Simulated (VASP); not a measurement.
Berry-phase polarisation of Li₄WO₅ (space group I4) along the straight path from the relaxed polar cell (λ = 0) to a centric reference (λ = 1) at fixed lattice, branches joined by the smallest step.

Input:

```
Li4WO5
1.0
   -3.27878     3.27878     2.04433
    3.27878    -3.27878     2.04433
    3.27878     3.27878    -2.04433
Li W O
4 1 5
Direct
  0.81469   0.39907   0.21446
  0.39907   0.18462   0.58439
  0.18462   0.60023   0.78554
  0.60023   0.81469   0.41561
  0.96131   0.96131   0.00000
  0.28361   0.92092   0.18601
  0.92092   0.73492   0.63731
  0.73492   0.09760   0.81399
  0.09760   0.28361   0.36269
  0.50562   0.50562   0.00000
```

Computed with PBEsol GGA, VASP's PBE PAW potentials (set 64) (plane waves; VASP). Settings: 520 eV cut-off, 7×7×7 Γ-centred mesh, Gaussian smearing of 0.010 eV, potentials Li_sv W_sv O.

**Question.** Give the spontaneous polarisation, the depth of the well and the path between.

**Answer.** The polarisation is 29.7 μC/cm² against this reference, and the centric cell lies 89 meV per cell above the polar one, an upper bound to the barrier of uniform switching.
| λ | polarisation (C/m²) | E − E(polar) (meV/cell) |
|---|---|---|
| 0.00 | 0.297 | 0.0 |
| 0.15 | 0.258 | 6.6 |
| 0.30 | 0.216 | 22.4 |
| 0.50 | 0.158 | 49.1 |
| 0.70 | 0.097 | 73.4 |
| 0.85 | 0.049 | 85.2 |
| 1.00 | 0.000 | 89.4 |

The structure comes from a computed database's Li4WO5 entry (I4); how it stands against other phases isn't given here. It was relaxed first.
